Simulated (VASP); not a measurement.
Method: TPSS meta-GGA, VASP's PBE PAW potentials (set 64) (plane waves; VASP 6.6.1). For the first row: Run with 520 eV cut-off, 7×7×7 Γ-centred mesh, Gaussian smearing of 0.050 eV, potentials Sb.

```json
[
 {"system": "Sb (a7)", "energy (eV/atom)": "-12.1325"},
 {"system": "Sb atom", "energy (eV/atom)": "-9.4987"}
]
```

Atoms are spin-polarised in a large box without symmetry, with the spin fixed by Hund's rule, and may not be in the lowest state of each functional; no zero-point energy is added.  Spin-orbit coupling is left out, which shifts such energies by up to tenths of an eV for the heavy elements here.

### Cohesive energy
The cohesive energy of Sb is the atom's energy less the crystal's energy per atom: -9.4987 − (-12.1325) = 2.634 eV/atom. Measured: 2.750 eV/atom at 0 K (as given by Kittel, Introduction to Solid State Physics (2005); 0 K, 1 atm; zero-point vibration energy not added).

The crystal is elemental Sb in the a7 structure.
